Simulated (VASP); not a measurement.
# Si (I4_1/amd) in VASP: further runs, part 2 of 2

VASP 6.6.1.

### 3 Single point, PBE (epitaxial xy strain -1.0%)

INCAR

```
  ALGO = Normal
  EDIFF = 1E-6
  ENCUT = 520
  GGA = PE
  ISIF = 2
  ISMEAR = 0
  LASPH = True
  LCHARG = False
  LREAL = False
  LWAVE = False
  NBANDS = 11
  NELM = 80
  PREC = Accurate
  SIGMA = 0.01
```

KPOINTS

```
k-points
0
Gamma
  4 4 4
```

POSCAR

```
Si
1.0
    0.0000000000      2.6948977067      2.7414422942
    2.6948977067      0.0000000000      2.7414422942
    2.6948977067      2.6948977067      0.0000000000
Si
2
Direct
    0.0000000000      0.0000000000      0.0000000000
    0.2500000000      0.2500000000      0.2500000000
```

Potentials or basis: VASP PAW PBE potentials, release 64 (Si).

On the command line:

```console
$ cat potpaw_PBE.64/Si/POTCAR > POTCAR
$ mpirun -np 1 vasp_std > vasp.out
```

OUTCAR:

```text
EDIFF = 1E-6
   ENCUT = 520
   GGA = PE
   ISIF = 2
   ISMEAR = 0
   LASPH = True
   LREAL = False
   NELM = 80
   PREC = Accurate

 ion  position               nearest neighbor table
   1  0.000  0.000  0.000-   2 2.35   2 2.35   2 2.35   2 2.35
   2  0.250  0.250  0.250-   1 2.35   1 2.35   1 2.35   1 2.35

  LATTYP: Found a body centered tetragonal cell.
 ALAT       =     3.8111608860
 C/A-ratio  =     1.4386389744

  Lattice vectors:

 A1 = (  -2.6948977067,   0.0000000000,   2.7414422942)
[... 356 lines left out ...]

------------------------ aborting loop because EDIFF is reached ----------------------------------------

  FORCE on cell =-STRESS in cart. coord.  units (eV):
  Direction    XX          YY          ZZ          XY          YZ          ZX
  --------------------------------------------------------------------------------------
  -------------------------------------------------------------------------------------
  Total        0.9213403      0.9213403      0.4976639      0.0000000     -0.0000000      0.0000000
  in kB       37.0712292     37.0712292     20.0241039      0.0000000     -0.0000000      0.0000000
  external PRESSURE =      31.3888541 kB  Pullay stress =       0.0000000 kB

 VOLUME and BASIS-vectors are now :
 -----------------------------------------------------------------------------
  energy-cutoff  :      520.00
  volume of cell :       39.82
      direct lattice vectors                 reciprocal lattice vectors
     0.000000000  2.694897707  2.741442294    -0.185535799  0.185535799  0.182385747
     2.694897707  0.000000000  2.741442294     0.185535799 -0.185535799  0.182385747
     2.694897707  2.694897707  0.000000000     0.185535799  0.185535799 -0.182385747

 POSITION                                       TOTAL-FORCE (eV/Angst)
 -----------------------------------------------------------------------------------
      0.00000      0.00000      0.00000         0.000000      0.000000     -0.000000
      1.34745      1.34745      1.37072        -0.000000     -0.000000      0.000000
 -----------------------------------------------------------------------------------
    total drift:                               -0.000000     -0.000000     -0.000000

  FREE ENERGIE OF THE ION-ELECTRON SYSTEM (eV)
  ---------------------------------------------------
  free  energy   TOTEN  =       -10.6505282727 eV

  energy  without entropy=      -10.6505282727  energy(sigma->0) =      -10.65052827
```

OSZICAR:

```text
N       E                     dE             d eps       ncg     rms          rms(c)
DAV:   1     0.597188101891E+01    0.59719E+01   -0.30354E+03   286   0.554E+02
DAV:   2    -0.103153906306E+02   -0.16287E+02   -0.15580E+02   398   0.847E+01
DAV:   3    -0.108523026641E+02   -0.53691E+00   -0.53449E+00   377   0.121E+01
DAV:   4    -0.108568881716E+02   -0.45855E-02   -0.45850E-02   352   0.137E+00
DAV:   5    -0.108569275880E+02   -0.39416E-04   -0.39416E-04   373   0.126E-01    0.501E+00
DAV:   6    -0.107133493794E+02    0.14358E+00   -0.79194E-02   313   0.118E+00    0.307E+00
DAV:   7    -0.106484726390E+02    0.64877E-01   -0.15446E-01   316   0.177E+00    0.204E-01
DAV:   8    -0.106502270356E+02   -0.17544E-02   -0.69040E-03   321   0.452E-01    0.847E-02
DAV:   9    -0.106504948793E+02   -0.26784E-03   -0.24254E-04   333   0.935E-02    0.609E-02
DAV:  10    -0.106505272802E+02   -0.32401E-04   -0.28510E-05   342   0.308E-02    0.604E-03
DAV:  11    -0.106505282727E+02   -0.99253E-06   -0.25821E-06   332   0.849E-03
   1 F= -.10650528E+02 E0= -.10650528E+02  d E =-.173960E-24
```

stdout:

```text
POSCAR found type information on POSCAR Si
 POSCAR found :  1 types and       2 ions
 scaLAPACK will be used
 LDA part: xc-table for (Slater+PW92), standard interpolation
 POSCAR, INCAR and KPOINTS ok, starting setup
 FFT: planning ... GRIDC
 FFT: planning ... GRID_SOFT
 FFT: planning ... GRID
 WAVECAR not read
 entering main loop
```

Wall time 4.6 s (1 thread of Intel Xeon Platinum 8375C at 2.90GHz (Ice Lake), shared host); peak memory 0.15 GiB.

Results:

* Free energy: -10.6505 eV
* Pressure: 3.1 GPa
* Band gap on the k mesh: 0.60 eV, indirect (least direct gap 2.49 eV)

Stress tensor (GPa, compression positive):
```
3.71 0.00 0.00
0.00 3.71 0.00
0.00 0.00 2.00
```

Levels at points of the mesh, in eV from the valence-band top:
| k point | band 1 | band 2 | band 3 | band 4 | band 5 | band 6 | band 7 | band 8 | band 9 |
| --- | --- | --- | --- | --- | --- | --- | --- | --- | --- |
| (0.00, 0.00, 0.00) | -12.05 | -0.12 | 0.00 | 0.00 | 2.49 | 2.49 | 2.55 | 3.40 | 7.50 |
| (0.50, 0.00, 0.00) | -9.70 | -7.04 | -1.33 | -1.16 | 1.50 | 3.22 | 3.34 | 7.68 | 10.41 |
| (0.50, 0.50, 0.00) | -7.95 | -7.95 | -2.83 | -2.83 | 0.73 | 0.73 | 10.13 | 10.13 | 10.90 |
| (0.50, 0.00, 0.50) | -7.84 | -7.84 | -2.96 | -2.96 | 0.60 | 0.60 | 10.05 | 10.05 | 11.02 |

Caveat: the k points lie up to 0.50 Å⁻¹ apart; the cell differs from its parent crystal (epitaxial xy strain -1.0%). A k mesh can miss the band edges.

### 4 Single point, HSE06 (epitaxial xy strain -3.0%)

POSCAR

```
Si
1.0
    0.0000000000      2.6404553288      2.7816622993
    2.6404553288      0.0000000000      2.7816622993
    2.6404553288      2.6404553288      0.0000000000
Si
2
Direct
    0.0000000000      0.0000000000      0.0000000000
    0.2500000000      0.2500000000      0.2500000000
```

INCAR.step1

```
  PREC = Accurate
  ENCUT = 520
  EDIFF = 1E-5
  ISMEAR = 0
  SIGMA = 0.01
  LREAL = False
  LASPH = True
  NELM = 60
  ALGO = Normal
  ISIF = 2
  LWAVE = True
  NBANDS = 11
  GGA = PE
```

INCAR.step2

```
  PREC = Accurate
  ENCUT = 520
  EDIFF = 1E-6
  ISMEAR = 0
  SIGMA = 0.01
  LREAL = False
  LASPH = True
  NELM = 60
  ALGO = Normal
  ISIF = 2
  LWAVE = False
  LCHARG = True
  GGA = PE
  LHFCALC = True
  HFSCREEN = 0.2079
  PRECFOCK = Normal
  LELF = True
  LVHAR = True
  NBANDS = 11
  ISTART = 1
```

KPOINTS

```
Automatic mesh
0
Gamma
  6 6 6
```

On the command line:

```console
$ cat potpaw_PBE.64/Si/POTCAR > POTCAR
$ cp INCAR.step1 INCAR
$ mpirun -np 1 vasp_std > vasp.out
$ cp INCAR.step2 INCAR
$ mpirun -np 1 vasp_std > vasp.out
```

It took 17 min on 1 thread of Intel Xeon Platinum 8375C at 2.90GHz (Ice Lake), shared host; peak memory 0.27 GiB.

The run converged. Its results:

- Free energy: -12.4935 eV
- Pressure: 3.5 GPa
- Band gap on the k mesh: 0.94 eV, indirect (least direct gap 3.15 eV)

Stress tensor (GPa, compression positive):
```
 5.52  0.00  0.00
 0.00  5.52  0.00
 0.00  0.00 -0.55
```

Levels at points of the mesh, in eV from the valence-band top:
```tsv
k point	band 2	band 3	band 4	band 5	band 6	band 7
(0.00, 0.00, 0.00)	-0.42	0.00	0.00	3.15	3.15	3.33
(0.50, 0.00, 0.00)	-8.02	-1.77	-1.20	2.10	3.89	4.22
(0.50, 0.50, 0.00)	-9.15	-3.07	-3.07	1.38	1.38	11.70
(0.50, 0.00, 0.50)	-8.80	-3.51	-3.51	0.94	0.94	11.13
```

Caveat: the cell differs from its parent crystal (epitaxial xy strain -3.0%); the PAW data sets were made with another functional, which shifts forces and pressure a little. A k mesh can miss the band edges.

### 5 Overview

| level | cell | k mesh | grid for exact exchange (PRECFOCK) | screening parameter | gap on the mesh (eV) | pressure (GPa) |
| --- | --- | --- | --- | --- | --- | --- |
| PBE | a = 3.840, b = 3.840, c = 3.773 Å, angles 60.6, 60.6, 58.8°, 2 atoms | 4 × 4 × 4 | - | - | 0.48 | 4.5 |
| PBE | a = 3.844, b = 3.844, c = 3.811 Å, angles 60.3, 60.3, 59.4°, 2 atoms | 4 × 4 × 4 | - | - | 0.60 | 3.1 |
| HSE06 | a = 3.835, b = 3.835, c = 3.734 Å, angles 60.9, 60.9, 58.3°, 2 atoms | 6 × 6 × 6 | Normal | 0.2079 1/Å | 0.94 | 3.5 |

Alike in all rows: task single point; potentials or basis VASP PAW PBE potentials, release 64 (Si); no spin polarisation; cutoff (eV) 520; smearing gaussian 0.01 eV.

Caveats: some runs use coarse meshes; the PAW data sets were made with another functional, which shifts forces and pressure a little (some runs).

Total energies depend on the potentials used, so only differences within one code and one set of settings carry meaning.
